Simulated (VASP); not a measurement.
CaF$_{2}$ (fluorite), at 1.04 of the tabulated volume:

```xyz
3
Lattice="0.0000 2.7659 2.7659 2.7659 0.0000 2.7659 2.7659 2.7659 0.0000" Properties=species:S:1:pos:R:3 pbc="T T T"
Ca     0.0000     0.0000     0.0000
F      1.3830     1.3830     1.3830
F      4.1489     4.1489     4.1489
```

The lowest empty band near Γ, direction [111], from PBE with spin-orbit coupling in VASP (PAW); its two spin partners are averaged. The gap over the points computed is 7.05 eV, and the next band on that side lies 1.96 eV away at the edge.

Run with 520 eV cut-off, 8×8×8 Γ-centred mesh, Gaussian smearing of 0.050 eV, potentials Ca_sv F.

| distance from the edge in k (1/Å) | distance in energy (meV) |
|---|---|
| 0.025 | 4.4 |
| 0.035 | 8.5 |
| 0.050 | 17.3 |
| 0.070 | 33.8 |

Fit E(1 + αE) = ħ²k²/2m* (ħ²/2m0 = 3.810 eV Å²) and predict the row at 0.095 1/Å.

The rows don't resolve α, so a parabola serves: the electron mass is m* = 0.552 m0, and so 62.3 meV. The run gave 62.0 meV, -0.3 meV from the fit.

Left out are points under 3 meV from the edge, since the levels carry 0.1 meV, and points farther than half the way to the next band.

The compound is CaF2 in the fluorite structure. The cell was not relaxed at this level.
